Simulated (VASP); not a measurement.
A 63-atom supercell of GaAs (zinc blende) holds Si on the Ga site with a neighbouring As vacancy in charge state +0. It is relaxed twice, with the total moment held at 0 and at 2 μB. These are PBE GGA, VASP's PBE PAW potentials (set 64) (plane waves; VASP) values and carry that method's errors. Run with PREC = Normal, LREAL = Auto, ISYM = 0, EDIFF = 1E-5, 400 eV cut-off, 1×1×1 Γ-centred mesh, Gaussian smearing of 0.050 eV, potentials Ga As Si.

The supercell is sampled at Γ alone, which is coarse: total energies, pressure and levels can be off, energies of defects by several tenths of an eV.

Question: Which spin state lies lower, and by how much?

Answer: The state with 0 μB lies lower, by 0.34 eV.

The cell is a supercell with a defect, built from GaAs (zinc blende).
